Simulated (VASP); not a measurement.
Calculation: PBEsol GGA, VASP's PBE PAW potentials (set 64) (plane waves; VASP).

Input for VASP

### INCAR
```
SYSTEM = AuPd3
LWAVE = .False.
LASPH = .True.   ! aspherical one-centre terms
NELM = 100
LCHARG = .False.
LORBIT = 11   ! lm-projected
EDIFF = 1E-7
GGA = PS   ! PBEsol
ISMEAR = 0   ! Gaussian
PREC = Accurate
ALGO = Normal   ! blocked Davidson
LMAXMIX = 6
LREAL = .False.   ! projection in real space or not
ENCUT = 400   ! plane-wave cut-off (eV)
SIGMA = 0.05
ICHARG = 11   ! fixed density
```

POSCAR:
```
AuPd3
1
    3.9203406744    -0.0000000000    -0.0000000000
    0.0000000000     3.9203406744     0.0000000000
   -0.0000000000    -0.0000000000     3.9203406744
Pd Au
3 1
Direct
  0.0000000000   0.0000000000   0.0000000000
  0.5000000000   0.5000000000   0.0000000000
  0.5000000000   0.0000000000   0.5000000000
  0.0000000000   0.5000000000   0.5000000000
```

### KPOINTS
```
k-points along high-symmetry lines
15
Line-mode
Reciprocal
  0.000000   0.000000   0.000000 ! GAMMA
  0.000000   0.500000   0.000000 ! X

  0.000000   0.500000   0.000000 ! X
  0.500000   0.500000   0.000000 ! M

  0.500000   0.500000   0.000000 ! M
  0.000000   0.000000   0.000000 ! GAMMA

  0.000000   0.000000   0.000000 ! GAMMA
  0.500000   0.500000   0.500000 ! R

  0.500000   0.500000   0.500000 ! R
  0.000000   0.500000   0.000000 ! X

  0.500000   0.500000   0.500000 ! R
  0.500000   0.500000   0.000000 ! M
```

POTCAR, in this order: Pd Au (PBE.64 set). Program: vasp_std. Read from the step before: CHGCAR.

The run wrote:

**OUTCAR**
```
 ion  position               nearest neighbor table
   1  0.000  0.000  0.000-   2 2.77   3 2.77   4 2.77   3 2.77   4 2.77   2 2.77   4 2.77   4 2.77
                             2 2.77   3 2.77   3 2.77   2 2.77
   2  0.500  0.500  0.000-   1 2.77   3 2.77   4 2.77   3 2.77   4 2.77   1 2.77   3 2.77   3 2.77
                             1 2.77   4 2.77   4 2.77   1 2.77
   3  0.500  0.000  0.500-   1 2.77   2 2.77   4 2.77   1 2.77   2 2.77   2 2.77   4 2.77   2 2.77
                             1 2.77   4 2.77   1 2.77   4 2.77
   4  0.000  0.500  0.500-   1 2.77   2 2.77   3 2.77   1 2.77   2 2.77   1 2.77   3 2.77   1 2.77
                             2 2.77   3 2.77   2 2.77   3 2.77
  LATTYP: Found a simple cubic cell.
 ALAT       =     3.9203406744
 Subroutine PRICEL returns:
 Original cell was already a primitive cell.
 Subroutine GETGRP returns: Found 48 space group operations
The static configuration has the point symmetry D_4h.
 The point group associated with its full space group is O_h .
The dynamic configuration has the point symmetry D_4h.
 Subroutine INISYM returns: Found 48 space group operations
   k-points           NKPTS =     90   k-points in BZ     NKDIM =     90   number of bands    NBANDS=     24
   number of dos      NEDOS =    301   number of ions     NIONS =      4
   total plane-waves  NPLWV =  21952
   dimension x,y,z NGX =    28 NGY =   28 NGZ =   28
   dimension x,y,z NGXF=    56 NGYF=   56 NGZF=   56
   ions per type =               3   1
   PREC   = accura    normal or accurate (medium, high low for compatibility)
   ISTART =      0    job   : 0-new  1-cont  2-samecut
   ICHARG =     11    charge: 1-file 2-atom 10-const
   ISPIN  =      1    spin polarized calculation?
   LNONCOLLINEAR =      F non collinear calculations
   LSORBIT =      F    spin-orbit coupling
   INIWAV =      1    electr: 0-lowe 1-rand  2-diag
   ENCUT  =  400.0 eV  29.40 Ry    5.42 a.u.   6.39  6.39  6.39*2*pi/ulx,y,z
   NELM   =    100;   NELMIN=  2; NELMDL= -5     # of ELM steps
   EDIFF  = 0.1E-06   stopping-criterion for ELM
   LREAL  =      F    real-space projection
   NLSPLINE    = F    spline interpolate recip. space projectors
   LMAXMIX     =    6 max onsite mixed and CHGCAR
   VOSKOWN=      0    Vosko Wilk Nusair interpolation
   EDIFFG = 0.1E-05   stopping-criterion for IOM
   NSW    =      0    number of steps for IOM
   NBLOCK =      1;   KBLOCK =      1    inner block; outer block
   IBRION =     -1    ionic relax: 0-MD 1-quasi-New 2-CG
   NFREE  =      0    steps in history (QN), initial steepest desc. (CG)
   ISIF   =      2    stress and relaxation
   ISYM   =      2    0-nonsym 1-usesym 2-fastsym
   TEIN   =    0.0    initial temperature
   TEBEG  =    0.0;   TEEND  =   0.0 temperature during run
   SMASS  =  -3.00    Nose mass-parameter (am)
   PSTRESS=    0.0 pullay stress
   NELECT =      41.0000    total number of electrons
   EFERMI =   0.00;   METHOD = LEGACY
   ISMEAR =     0;   SIGMA  =   0.05  broadening in eV -4-tet -1-fermi 0-gaus
   IALGO  =     38    algorithm
   LDIAG  =      T    sub-space diagonalisation (order eigenvalues)
   IMIX   =      4    mixing-type and parameters
     AMIX     =   0.40;   BMIX     =  1.00
     AMIX_MAG =   1.60;   BMIX_MAG =  1.00
     AMIN     =   0.10
   GGA     = PS    functional components
   VOSKOWN =     0    Vosko Wilk Nusair interpolation
   LHFCALC =     F    Hartree Fock is set to
   LHFONE  =     F    Hartree Fock one center treatment
   AEXX    =    0.0000 exact exchange contribution
   IVDW    =     0    specifies the selected vdW correction
   LEPSILON=     F    determine dielectric tensor
   LRPA    =     F    only Hartree local field effects (RPA)
  energy-cutoff  :      400.00
  volume of cell :       60.25
      direct lattice vectors                 reciprocal lattice vectors
     3.920340674  0.000000000  0.000000000     0.255079873  0.000000000  0.000000000
     0.000000000  3.920340674  0.000000000     0.000000000  0.255079873  0.000000000
     0.000000000  0.000000000  3.920340674     0.000000000  0.000000000  0.255079873
 k-point     1 :   0.0000 0.0000 0.0000  plane waves:    1045
 k-point     2 :   0.0000 0.0357 0.0000  plane waves:    1081
 k-point     3 :   0.0000 0.0714 0.0000  plane waves:    1089
...
```

**OSZICAR**
```
       N       E                     dE             d eps       ncg     rms          rms(c)
DAV:   1     0.227451284539E+03    0.22745E+03   -0.18009E+04  4320   0.133E+03
DAV:   2    -0.148878231753E+02   -0.24234E+03   -0.23591E+03  5216   0.320E+02
DAV:   3    -0.195597899520E+02   -0.46720E+01   -0.45677E+01  4560   0.489E+01
DAV:   4    -0.196200595294E+02   -0.60270E-01   -0.60257E-01  4648   0.491E+00
DAV:   5    -0.196211421418E+02   -0.10826E-02   -0.10826E-02  4648   0.722E-01
DAV:   6    -0.196211707420E+02   -0.28600E-04   -0.28600E-04  4640   0.113E-01
DAV:   7    -0.196211717707E+02   -0.10287E-05   -0.10294E-05  4680   0.212E-02
DAV:   8    -0.196211718064E+02   -0.35704E-07   -0.34154E-07  3744   0.362E-03
   1 F= -.19621172E+02 E0= -.19618855E+02  d E =-.463340E-02
```

**OUTCAR**
```
 val. band max:        9.8086171844   @ k =   0.0357   0.0357   0.0357

 cond. band min:       9.8280673679   @ k =   0.0357   0.0357   0.0000



 k-point     1 :       0.0000    0.0000    0.0000
  band No.  band energies     occupation
      1       1.5168      2.00000
      2       3.5492      2.00000
      3       3.5492      2.00000
      4       3.9956      2.00000
      5       3.9956      2.00000
      6       3.9956      2.00000
      7       4.2100      2.00000
      8       6.4783      2.00000
      9       6.4783      2.00000
     10       6.4783      2.00000
     11       8.0674      2.00000
     12       8.0674      2.00000
     13       9.3167      2.00000
     14       9.3167      2.00000
     15       9.5461      2.00000
     16       9.5461      2.00000
     17       9.5461      2.00000
     18       9.5908      2.00000
     19       9.9086      0.00524
     20       9.9086      0.00524
     21       9.9086      0.00524
     22      12.3969      0.00000
     23      12.3969      0.00000
     24      12.3969      0.00000

 k-point     2 :       0.0000    0.0357    0.0000
  band No.  band energies     occupation
      1       1.5323      2.00000
      2       3.5580      2.00000
      3       3.5584      2.00000
      4       4.0009      2.00000
      5       4.0041      2.00000
      6       4.0041      2.00000
      7       4.2191      2.00000
      8       6.4701      2.00000
      9       6.4848      2.00000
     10       6.4848      2.00000
     11       8.0574      2.00000
     12       8.0706      2.00000
     13       9.3031      2.00000
     14       9.3106      2.00000
     15       9.5020      2.00000
     16       9.5020      2.00000
     17       9.5460      2.00000
     18       9.5810      2.00000
     19       9.8699      0.08990
     20       9.8699      0.08990
     21       9.9085      0.00531
     22      12.3096      0.00000
     23      12.4749      0.00000
     24      12.4749      0.00000

...
```

The density is held fixed in this step, so its total energy and stress have no physical meaning. Unless said otherwise, spin-orbit coupling is left out, though it shifts the bands of the heavy elements here.

The structure was generated: AuPd3 was put into an ordered model structure (Pm-3m), which need not be its known phase. It was relaxed first. The electron count is odd and the run is not spin-polarised, which forces a metal.
